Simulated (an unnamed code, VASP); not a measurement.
# NbN (NbN strained to the junction's net): VASP beside the unnamed code, part 2 of 2

One calculation is typed for both programs; each brings its own data sets. How far apart do they land? The cell is generated by rule, not measured, and may not be a known phase. The structure shown is the end of the unnamed-code relaxation below.

VASP 6.6.1 and the unnamed code.

So far: The structure; the unnamed code: relaxation, PBE; VASP: single point, PBE.

**3. VASP: single point, PBE (continued)**

Level of this step: VASP Kohn-Sham DFT of a periodic cell, PBE, VASP PAW PBE potentials, recommended; plane waves and PAW (Nb_sv, N); invented cell (VASP).

Numbers of over 12 decimals in the logs are rounded to 6 here.

OUTCAR, selected parts (step 3):

```text
 ion  position               nearest neighbor table
   1  0.000  0.000  0.000-   4 2.21   6 2.21   6 2.21   4 2.21   6 2.21   4 2.21
   2  0.667  0.333  0.333-   4 2.21   4 2.21   4 2.21   5 2.21   5 2.21   5 2.21
   3  0.333  0.667  0.667-   6 2.21   6 2.21   6 2.21   5 2.21   5 2.21   5 2.21
   4  0.333  0.667  0.167-   2 2.21   2 2.21   2 2.21   1 2.21   1 2.21   1 2.21
   5  0.000  0.000  0.500-   2 2.21   3 2.21   2 2.21   3 2.21   2 2.21   3 2.21
   6  0.667  0.333  0.833-   3 2.21   3 2.21   3 2.21   1 2.21   1 2.21   1 2.21

   3 primitive cells build up your supercell.

   3 primitive cells build up your supercell.

----------------------------------------------------------------------------------------

  volume of cell :      21.5099

  direct lattice vectors                    reciprocal lattice vectors
     0.000000000 -1.796136688  2.566307343    -0.000000000 -0.371167000  0.129888314
     1.555500000  0.898068344  2.566307344     0.321440051  0.185583500  0.129888314
    -1.555500000  0.898068344  2.566307343    -0.321440052  0.185583500  0.129888314

 Following reciprocal coordinates:
            Coordinates               Weight
  0.000000  0.000000  0.000000      1.000000
  0.083333  0.000000  0.000000      6.000000
  0.166667  0.000000  0.000000      6.000000
  0.250000  0.000000  0.000000      6.000000
  0.333333  0.000000  0.000000      6.000000
  0.416667  0.000000  0.000000      6.000000
  0.500000  0.000000  0.000000      3.000000
  0.083333  0.083333  0.000000      6.000000
[...]
7     -18.9091      2.00000
      8     -18.9091      2.00000
      9     -18.9091      2.00000
     10     -18.5176      2.00000
     11     -18.5176      2.00000
     12     -18.5176      2.00000
     13      -2.1677      2.00000
     14      -2.1677      2.00000
     15      -2.1677      2.00000
     16       6.3337      2.00000
     17       6.3337      2.00000
     18       6.3337      2.00000
     19       7.5918      2.00000
     20       7.5918      2.00000
     21       7.5918      2.00000
     22       7.7496      2.00000
     23       7.7496      2.00000
     24       7.7496      2.00000
     25      13.1576      1.99451
     26      13.1576      1.99451
     27      13.1576      1.99451
     28      15.1709      0.00000
     29      15.1709      0.00000
     30      15.1709      0.00000
     31      15.4450      0.00000
     32      15.4450      0.00000
     33      15.4450      0.00000
     34      17.4731      0.00000
     35      17.4731      0.00000
     36      17.4731      0.00000

 k-point    20 :       0.0000    0.0000    0.2500
  band No.  band energies     occupation
      1     -42.6445      2.00000
      2     -42.5918      2.00000
      3     -42.5384      2.00000
      4     -19.2595      2.00000
      5     -18.8484      2.00000
      6     -18.4075      2.00000
      7     -18.3878      2.00000
      8     -18.3878      2.00000
      9     -18.3518      2.00000
     10     -18.3518      2.00000
     11     -18.3155      2.00000
     12     -18.3155      2.00000
     13      -3.6191      2.00000
     14      -2.6389      2.00000
     15      -1.5131      2.00000
     16       5.0382      2.00000
     17       7.0002      2.00000
     18       7.0002      2.00000
     19       7.0048      2.00000
     20       8.0716      2.00000
     21       8.0716      2.00000
     22       9.6619      2.00000
     23       9.9140      2.00000
     24       9.9140      2.00000
     25      12.0824      2.00000
     26      12.0824      2.00000
     27      12.1194      2.00000
     28      13.2651      1.98402
     29      13.3135      1.97418
     30      13.3135      1.97418
     31      14.2843      0.00925
     32      14.2843      0.00925
     33      14.8641      0.00003
     34      14.8641      0.00003
     35      15.0446      0.00000
     36      17.2565      0.00000

 k-point    21 :       0.0833    0.0000    0.2500
  band No.  band energies     occupation
      1     -42.6371      2.00000
      2     -42.5859      2.00000
      3     -42.5343      2.00000
      4     -19.2366      2.00000
      5     -18.8490      2.00000
      6     -18.4468      2.00000
      7     -18.4461      2.00000
      8     -18.3885      2.00000
      9     -18.3874      2.00000
     10     -18.3675      2.00000
     11     -18.3518      2.00000
     12     -18.3131      2.00000
     13      -3.4950      2.00000
     14      -2.6092      2.00000
     15      -1.5873      2.00000
     16       5.1573      2.00000
     17       6.7789      2.00000
     18       6.9773      2.00000
     19       7.2058      2.00000
     20       8.0223      2.00000
     21       8.3973      2.00000
     22       9.1528      2.00000
     23       9.4217      2.00000
     24       9.7700      2.00000
     25      12.0426      2.00000
     26      12.2560      2.00000
     27      12.2938      2.00000
     28      12.5744      1.99998
     29      13.9129      0.32027
     30      13.9784      0.18023
     31      14.2483      0.01324
     32      14.5484      0.00066
     33      14.6095      0.00036
     34      15.1225      0.00000
     35      15.4181      0.00000
     36      16.4546      0.00000

 k-point    22 :       0.0000    0.0833    0.2500
  band No.  band energies     occupation
      1     -42.6371      2.00000
      2     -42.5861      2.00000
      3     -42.5342      2.00000
      4     -19.2375      2.00000
      5     -18.8503      2.00000
      6     -18.4284      2.00000
      7     -18.4210      2.00000
      8     -18.4161      2.00000
      9     -18.4126      2.00000
     10     -18.3446      2.00000
     11     -18.3386      2.00000
     12     -18.3377      2.00000
     13      -3.5026      2.00000
     14      -2.5866      2.00000
     15      -1.6055      2.00000
     16       5.1878      2.00000
     17       6.8421      2.00000
     18       7.0127      2.00000
     19       7.1991      2.00000
     20       7.8017      2.00000
     21       8.3691      2.00000
     22       8.8112      2.00000
     23       9.8716      2.00000
     24       9.9493      2.00000
     25      11.4768      2.00000
     26      12.6832      1.99995
     27      12.7459      1.99991
     28      12.9821      1.99905
     29      13.1475      1.99504
     30      13.8373      0.57775
     31      13.9733      0.18877
     32      14.1880      0.02407
     33      15.0679      0.00000
     34      15.1724      0.00000
     35      15.4533      0.00000
     36      16.2112      0.00000

 [... further k-points ...]

------------------------ aborting loop because EDIFF is reached ----------------------------------------

  FORCE on cell =-STRESS in cart. coord.  units (eV):
  Direction    XX          YY          ZZ          XY          YZ          ZX
  --------------------------------------------------------------------------------------
  augment    66.33838    66.33841    66.10192     0.00003     0.00000    -0.00000
  -------------------------------------------------------------------------------------
  Total        0.7153796      0.7153796     -0.2204766      0.0000000      0.0000000     -0.0000000
  in kB       17.7617829     17.7617829     -5.4740970      0.0000000      0.0000000     -0.0000000
  external PRESSURE =      10.0164896 kB  Pullay stress =       0.0000000 kB

 VOLUME and BASIS-vectors are now :
 -----------------------------------------------------------------------------
  energy-cutoff  :      520.00
  volume of cell :       64.53
      direct lattice vectors                 reciprocal lattice vectors
     3.111000000  0.000000000  0.000000000     0.321440051  0.185583500  0.000000000
    -1.555500000  2.694205031  0.000000000     0.000000000  0.371167000  0.000000000
     0.000000000  0.000000000  7.698922030     0.000000000  0.000000000  0.129888314

 POSITION                                       TOTAL-FORCE (eV/Angst)
 -----------------------------------------------------------------------------------
      0.00000      0.00000      0.00000        -0.000000      0.000000     -0.000000
      1.55550      0.89807      2.56631         0.000000      0.000000     -0.000000
     -0.00000      1.79614      5.13261        -0.000000     -0.000000      0.000000
     -0.00000      1.79614      1.28315         0.000000     -0.000000     -0.000000
      0.00000      0.00000      3.84946         0.000000      0.000000     -0.000000
      1.55550      0.89807      6.41577         0.000000      0.000000     -0.000000
 -----------------------------------------------------------------------------------
    total drift:                                0.000000      0.000000     -0.000000

  FREE ENERGIE OF THE ION-ELECTRON SYSTEM (eV)
  ---------------------------------------------------
  free  energy   TOTEN  =       -61.6512807730 eV

  energy  without entropy=      -61.5536117810  energy(sigma->0) =      -61.60244628

[... 2 further parts left out ...]
```

The run ends at a pressure of 1.00 GPa.

**4. Comparison**

Known differences besides the potentials themselves: the cutoff is 420 eV in the unnamed code and 520 eV in VASP; the unnamed code's pressure holds a Pulay correction, VASP's none. Total energies have different zeros and are not compared.

Both answers:

| quantity | unnamed code | VASP | difference |
| --- | --- | --- | --- |
| pressure (GPa) | 1.56 | 1.00 | +0.56 |

**5. What came out**

- difference in pressure (single point, PBE): 0.56 GPa

In words: The difference in pressure is 0.56 GPa (single point, PBE), within the 1 GPa picked in this series as the mark of a large difference. 1 further pair of this series is not shown here. How closely two codes agree says nothing of how well the functional describes the real material.

What the underlying runs cost (PBE, NbN, 6 atoms, k-mesh 12×12×4), on shared hosts:

| program | run | cutoff | hardware | wall time |
| --- | --- | --- | --- | --- |
| VASP | SCF | 520 eV | 1 MPI rank of an x86-64 processor (model not recorded) | not given |
| unnamed code | cell relaxation | 420 eV | 4 threads of Arm Neoverse V2 | 7.3 s |

[Lines on the potential files, build, host, timing and source positions are cut from VASP's logs without a mark.]

[Logs are printed without paths, hosts, clocks, repeated set-up lines and the standing remarks that a program may print on its own settings, such as how far it seeks lower states.]

[Hosts, paths, dates, database ids (printed as entryN), source tags and the programs' standing remarks are cut or masked in the printed files.]

[VASP runs that did not converge can be left out without a line of their own.]
